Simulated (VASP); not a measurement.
Computed with PBE GGA, VASP's PBE PAW potentials (set 64) (plane waves; VASP).

A VASP calculation is set up with these files.

### POSCAR
```
TiN
1
    0.0000000000     2.1624000000     2.1624000000
    2.1624000000     0.0000000000     2.1624000000
    2.1624000000     2.1624000000     0.0000000000
Ti N
1 1
Direct
  0.0000000000   0.0000000000   0.0000000000
  0.5000000000   0.5000000000   0.5000000000
```

### INCAR
```
SYSTEM = TiN
PREC = Accurate
ENCUT = 520
EDIFF = 1E-6
NELM = 100
ALGO = Normal
LREAL = .FALSE.
LASPH = .TRUE.
ISMEAR = 1
SIGMA = 0.1
GGA = PE
LMAXMIX = 4
LWAVE = .FALSE.
LCHARG = .FALSE.
ISIF = 2
```

KPOINTS:
```
Automatic mesh
0
Gamma
11 11 11
0 0 0
```

POTCAR, in this order: Ti_sv N (PBE.64 set). Program: vasp_std.

The run wrote:

File OSZICAR:
```
       N       E                     dE             d eps       ncg     rms          rms(c)
DAV:   1     0.142050170720E+03    0.14205E+03   -0.89403E+03  1344   0.167E+03
DAV:   2    -0.106725426954E+02   -0.15272E+03   -0.14635E+03  1380   0.418E+02
DAV:   3    -0.241561460650E+02   -0.13484E+02   -0.13186E+02  1680   0.119E+02
DAV:   4    -0.248280052774E+02   -0.67186E+00   -0.67020E+00  1872   0.255E+01
DAV:   5    -0.248443631487E+02   -0.16358E-01   -0.16356E-01  1780   0.361E+00    0.172E+01
DAV:   6    -0.200009473739E+02    0.48434E+01   -0.33743E+01  1660   0.699E+01    0.679E+00
DAV:   7    -0.196365400620E+02    0.36441E+00   -0.40450E+00  1696   0.248E+01    0.437E+00
DAV:   8    -0.197081546343E+02   -0.71615E-01   -0.13427E+00  1568   0.161E+01    0.332E+00
DAV:   9    -0.195923574191E+02    0.11580E+00   -0.31379E-01  1548   0.799E+00    0.109E+00
DAV:  10    -0.195865649484E+02    0.57925E-02   -0.74778E-02  1500   0.386E+00    0.400E-01
DAV:  11    -0.195857735071E+02    0.79144E-03   -0.62151E-03  1592   0.910E-01    0.139E-01
DAV:  12    -0.195857118835E+02    0.61624E-04   -0.14115E-03  1800   0.562E-01    0.598E-02
DAV:  13    -0.195856644088E+02    0.47475E-04   -0.36860E-04  1688   0.256E-01    0.184E-02
DAV:  14    -0.195856622686E+02    0.21402E-05   -0.16926E-05  1528   0.536E-02    0.484E-03
DAV:  15    -0.195856618534E+02    0.41520E-06   -0.13792E-06  1280   0.141E-02
   1 F= -.19585662E+02 E0= -.19585150E+02  d E =-.153476E-02
```

File OUTCAR:
```
------------------------ aborting loop because EDIFF is reached ----------------------------------------
  FORCE on cell =-STRESS in cart. coord.  units (eV):
  Direction    XX          YY          ZZ          XY          YZ          ZX
  --------------------------------------------------------------------------------------
  Total       -1.6397520     -1.6397520     -1.6397520     -0.0000000      0.0000000      0.0000000
  in kB     -129.9124146   -129.9124146   -129.9124146     -0.0000000      0.0000000      0.0000000
  external PRESSURE =    -129.9124146 kB  Pullay stress =       0.0000000 kB
  volume of cell :       20.22
      direct lattice vectors                 reciprocal lattice vectors
     0.000000000  2.162400000  2.162400000    -0.231224565  0.231224565  0.231224565
     2.162400000  0.000000000  2.162400000     0.231224565 -0.231224565  0.231224565
     2.162400000  2.162400000  0.000000000     0.231224565  0.231224565 -0.231224565
 POSITION                                       TOTAL-FORCE (eV/Angst)
 -----------------------------------------------------------------------------------
      0.00000      0.00000      0.00000        -0.000000      0.000000      0.000000
      2.16240      2.16240      2.16240         0.000000     -0.000000      0.000000
 -----------------------------------------------------------------------------------
    total drift:                                0.000000     -0.000000     -0.000000
  FREE ENERGIE OF THE ION-ELECTRON SYSTEM (eV)
  ---------------------------------------------------
  free  energy   TOTEN  =       -19.5856618534 eV

  energy  without entropy=      -19.5841270951  energy(sigma->0) =      -19.58515027
```
(Selected blocks of OUTCAR.)

The compound is TiN in the rock salt structure. The cell was not relaxed at this level. The electron count is odd and the run is not spin-polarised, which forces a metal.
